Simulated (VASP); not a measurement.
A convergence study with VASP on C (graphite): a few settings are varied, all else stays as given below, so the limit is that of these other settings. The cell's lengths are 1 % over those of the tabulated start and one atom is moved, so it is off equilibrium.

```
CELL_PARAMETERS angstrom
      1.24230    -2.15173     0.00000
      1.24230     2.15173     0.00000
      0.00000     0.00000     6.77710
ATOMIC_POSITIONS crystal
  C  0.00000 0.00000 0.25000
  C  0.00000 0.00000 0.75000
  C  0.33333 0.66667 0.25000
  C  0.69106 0.35772 0.75000
```

These are PBE GGA, VASP's PBE PAW potentials (set 64) (plane waves; VASP) values and carry that method's errors. The last row used: LREAL = Auto, 700 eV cut-off, 12×12×4 Γ-centred mesh, first-order Methfessel-Paxton smearing of 0.10 eV, potentials C.

| setting | E (eV/atom) | pressure (GPa) | largest force (eV/Å) | plane waves |
|---|---|---|---|---|
| ENCUT = 400, LREAL = .FALSE., PREC = Normal | -9.1937 | -5.93 | 3.075 | 672 |
| ENCUT = 500, LREAL = .FALSE., PREC = Normal | -9.1855 | -3.71 | 3.062 | 938 |
| ENCUT = 600, LREAL = .FALSE., PREC = Normal | -9.1876 | -4.16 | 3.065 | 1236 |
| ENCUT = 700, LREAL = .FALSE., PREC = Normal | -9.1919 | -4.32 | 3.069 | 1589 |
| ENCUT = 500, LREAL = .FALSE., PREC = Accurate | -9.1855 | -3.71 | 3.062 | 938 |
| ENCUT = 600, LREAL = .FALSE., PREC = Accurate | -9.1876 | -4.16 | 3.065 | 1236 |
| ENCUT = 400, LREAL = Auto, PREC = Normal | -9.1937 | -5.89 | 3.076 | 672 |
| ENCUT = 500, LREAL = Auto, PREC = Normal | -9.1855 | -3.60 | 3.068 | 938 |
| ENCUT = 600, LREAL = Auto, PREC = Normal | -9.1878 | -4.11 | 3.065 | 1236 |
| ENCUT = 700, LREAL = Auto, PREC = Normal | -9.1921 | -4.31 | 3.068 | 1589 |
| ENCUT = 400, LREAL = Auto, PREC = Accurate | -9.1927 | -5.97 | 3.075 | 672 |
| ENCUT = 500, LREAL = Auto, PREC = Accurate | -9.1857 | -3.78 | 3.060 | 938 |
| ENCUT = 600, LREAL = Auto, PREC = Accurate | -9.1879 | -4.18 | 3.065 | 1236 |
| ENCUT = 700, LREAL = Auto, PREC = Accurate | -9.1923 | -4.33 | 3.068 | 1589 |

Left out are rungs that failed or repeat a setting and relaxations that didn't move; long series are thinned to 24 rows.

The compound is C in the graphite structure. The cell was not relaxed at this level, it is distorted from the ideal structure.
